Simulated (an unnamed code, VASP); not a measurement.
# BHNCl (H-BN-Cl chair monolayer) in two plane-wave programs, part 2 of 2

Aim: how closely do two programs agree when they are given the same cell, functional and k mesh?

VASP 6.6.1 and the unnamed code.

So far: The starting structure; the unnamed code: band structure, PBE with D3(BJ); VASP: band structure, PBE with D3(BJ).

## (3) VASP: band structure, PBE with D3(BJ) (continued)

Level of this step: PBE with D3(BJ); plane waves and PAW (Cl, N, B, H) (VASP).

Numbers of over 12 decimals in the logs are rounded to 6 here.

OUTCAR, selected parts (step 3):

```text
ion  position               nearest neighbor table
   1  0.667  0.333  0.419-   2 1.79
   2  0.667  0.333  0.503-   3 1.68   3 1.68   3 1.68   1 1.79
   3  0.333  0.667  0.525-   4 1.20   2 1.68   2 1.68   2 1.68
   4  0.333  0.667  0.581-   3 1.20

  LATTYP: Found a hexagonal cell.
 ALAT       =     2.7922996465
 C/A-ratio  =     7.6627401696

 Subroutine GETGRP returns: Found  6 space group operations
 (whereof  6 operations were pure point group operations)

The static configuration has the point symmetry C_3v.

 Found     19 irreducible k-points:

   k-points           NKPTS =     19   k-points in BZ     NKDIM =     19   number of bands    NBANDS=     22

   dimension x,y,z NGX =    16 NGY =   16 NGZ =  120
   dimension x,y,z NGXF=    32 NGYF=   32 NGZF=  240

   ENCUT  =  520.0 eV  38.22 Ry    6.18 a.u.   5.19  5.19 39.78*2*pi/ulx,y,z

   NELECT =      16.0000    total number of electrons

 k-points in reciprocal lattice and weights: Automatic mesh
   0.00000000  0.00000000  0.00000000       0.007
   0.08333333  0.00000000  0.00000000       0.042
   0.16666667 -0.00000000  0.00000000       0.042
   0.25000000 -0.00000000  0.00000000       0.042
   0.33333333 -0.00000000  0.00000000       0.042
   0.41666667  0.00000000  0.00000000       0.042
   0.50000000 -0.00000000  0.00000000       0.021
   0.08333333  0.08333333  0.00000000       0.042
   0.16666667  0.08333333  0.00000000       0.083
[...]
0.33333333  0.25000000  0.00000000       0.083
   0.33333333  0.33333333  0.00000000       0.014

 dipolmoment           0.000000      0.000000      0.028869 electrons x Angstroem

 average (electrostatic) potential at core
       1 -98.0953       2 -73.0561       3 -35.5654       4 -38.2456

 E-fermi :  -1.0214

 k-point     1 :       0.0000    0.0000    0.0000
  band No.  band energies     occupation
    ...
      4      -6.5006      2.00000
      5      -5.9232      2.00000
      6      -5.9232      2.00000
      7      -1.2601      1.98326
      8      -1.2601      1.98326
      9      -0.8072      0.02718
     10       2.0381      0.00000
     11       2.0414      0.00000
     12       2.3301      0.00000
     13       2.8961      0.00000
    ...

 k-point     2 :       0.0833    0.0000    0.0000
  band No.  band energies     occupation
    ...
      4      -6.5985      2.00000
      5      -6.3194      2.00000
      6      -6.0807      2.00000
      7      -1.8674      2.00000
      8      -1.3920      1.99879
      9      -0.6784      0.00209
     10       2.2108      0.00000
     11       2.4232      0.00000
     12       2.5312      0.00000
     13       3.0523      0.00000
    ...

 k-point     3 :       0.1667   -0.0000    0.0000
  band No.  band energies     occupation
    ...
      4      -7.7649      2.00000
      5      -6.4756      2.00000
      6      -6.3068      2.00000
      7      -3.1558      2.00000
      8      -1.7288      2.00000
      9      -0.4836      0.00004
     10       2.7050      0.00000
     11       2.8101      0.00000
     12       3.0828      0.00000
     13       3.5256      0.00000
    ...

 Edisp (eV)   -0.46508

  Total       0.14479     0.14479    -0.07459     0.00000     0.00000     0.00000
  in kB       1.60565     1.60565    -0.82711     0.00000     0.00000     0.00000
  external pressure =        0.79 kB  Pullay stress =        0.00 kB

  energy-cutoff  :      520.00
  volume of cell :      144.48
      direct lattice vectors                 reciprocal lattice vectors
     2.792299647  0.000000000  0.000000000     0.358127754  0.206765155  0.000000000
    -1.396149823  2.418202429  0.000000000     0.000000000  0.413530310  0.000000000
     0.000000000  0.000000000 21.396666667     0.000000000  0.000000000  0.046736252

 POSITION                                       TOTAL-FORCE (eV/Angst)
 -----------------------------------------------------------------------------------
      1.39615      0.80607      8.96140         0.000000     -0.000000      0.009214
      1.39615      0.80607     10.75401        -0.000000      0.000000     -0.002454
     -0.00000      1.61213     11.22751        -0.000000     -0.000000     -0.000954
     -0.00000      1.61213     12.43041        -0.000000     -0.000000     -0.005807
 -----------------------------------------------------------------------------------
    total drift:                               -0.000013     -0.000019      0.000812

  FREE ENERGIE OF THE ION-ELECTRON SYSTEM (eV)
  ---------------------------------------------------
  free  energy   TOTEN  =       -20.1652651584 eV

  energy  without entropy=      -20.1650885859  energy(sigma->0) =      -20.16517687

 vacuum level on the upper side and lower side of the slab         2.809         2.039

 total charge
# of ion       s       p       d       tot
------------------------------------------
    1        1.625   3.492   0.000   5.117
    2        1.226   2.461   0.000   3.687
    3        0.644   1.185   0.000   1.829
    4        0.620   0.021   0.000   0.641
--------------------------------------------------
tot          4.115   7.159   0.000  11.273

[... 3 further parts left out ...]
```

## (4) Side by side

Known differences besides the PAW data sets themselves: the cutoff is 420 eV in the unnamed code and 520 eV in VASP (PREC = Normal); VASP leaves aspherical gradient terms in its spheres out (LASPH is not set), the unnamed code keeps them. Total energies have different zeros and are not compared.

The two programs side by side:

```csv
quantity,unnamed code,VASP,difference
gap over the path points (eV),0.439,0.453,-0.014
```

Levels at points of the path, from each program's valence-band top (eV; 4 filled, then empty):

```
k (reciprocal lattice)                                 unnamed                                    VASP
     0.000 0.000 0.000    -4.69 -4.69 0.00 0.00 0.44 3.27 3.28    -4.66 -4.66 0.00 0.00 0.45 3.29 3.30
     0.038 0.000 0.000  -4.80 -4.72 -0.15 -0.03 0.48 3.31 3.38  -4.78 -4.70 -0.15 -0.03 0.49 3.33 3.40
     0.077 0.000 0.000  -5.05 -4.82 -0.53 -0.11 0.56 3.42 3.62  -5.03 -4.80 -0.53 -0.11 0.57 3.44 3.65
     0.154 0.000 0.000  -5.17 -5.08 -1.68 -0.41 0.73 3.84 4.00  -5.15 -5.06 -1.68 -0.41 0.74 3.86 4.02
     0.192 0.000 0.000  -5.38 -5.04 -2.34 -0.59 0.83 4.05 4.19  -5.36 -5.03 -2.34 -0.59 0.84 4.08 4.20
     0.269 0.000 0.000  -5.82 -5.15 -3.53 -0.98 1.01 3.89 4.96  -5.80 -5.13 -3.53 -0.98 1.03 3.91 4.99
     0.308 0.000 0.000  -6.02 -5.40 -3.91 -1.15 1.09 3.76 5.35  -5.99 -5.39 -3.91 -1.15 1.10 3.78 5.38
     0.346 0.000 0.000  -6.19 -5.79 -4.12 -1.30 1.16 3.65 5.69  -6.16 -5.78 -4.11 -1.30 1.17 3.67 5.72
     0.423 0.000 0.000  -6.55 -6.43 -4.31 -1.52 1.28 3.50 5.99  -6.54 -6.40 -4.29 -1.52 1.29 3.51 6.05
     0.462 0.000 0.000  -6.77 -6.49 -4.36 -1.57 1.31 3.46 5.95  -6.77 -6.47 -4.34 -1.58 1.32 3.47 6.02
```

At this near-relaxed geometry the largest component of a force difference is 123 meV/Å. Among the levels compared (up to four filled and three empty ones at each point), filled levels agree within 26 meV and empty ones within 72 meV.

## (5) Further runs

The difference is large enough to ask for its cause, so further runs change the set-up of one program at a time, as the table lists.

```csv
run,r.m.s. force difference (meV/Å)
as above,50
The unnamed code's larger PAW set (cutoff 1000 eV),51
norm-conserving potentials (cutoff 1240 eV),51
```

Wall times of the further runs, in the table's order: the unnamed code 15 s and the unnamed code 18 s, on 2 threads of Arm Neoverse V2, shared host.

## (6) Outcome

| Item | Value |
| --- | --- |
| r.m.s. force difference (band structure, PBE with D3(BJ)) | 50 meV/Å |

In words: The r.m.s. force difference is 50 meV/Å (band structure, PBE with D3(BJ)), beyond the 12 meV/Å picked in this series as the mark of a large difference. For band structure, PBE with D3(BJ): no further run halves the r.m.s. force difference; only the unnamed code's side was varied, and the unnamed code's runs with other potentials lie closer to each other than to VASP, which for this quantity points to VASP's side; this was not tested here. Differences of this kind measure data sets and numerical settings, not the functional's error against experiment.

[Lines on the potential files, build, host, timing and source positions are cut from VASP's logs without a mark.]

[Logs are printed without paths, hosts, clocks, repeated set-up lines and the standing remarks that a program may print on its own settings, such as how far it seeks lower states.]

[Hosts, paths, dates, database ids (printed as entryN), source tags and the programs' standing remarks are cut or masked in the printed files.]
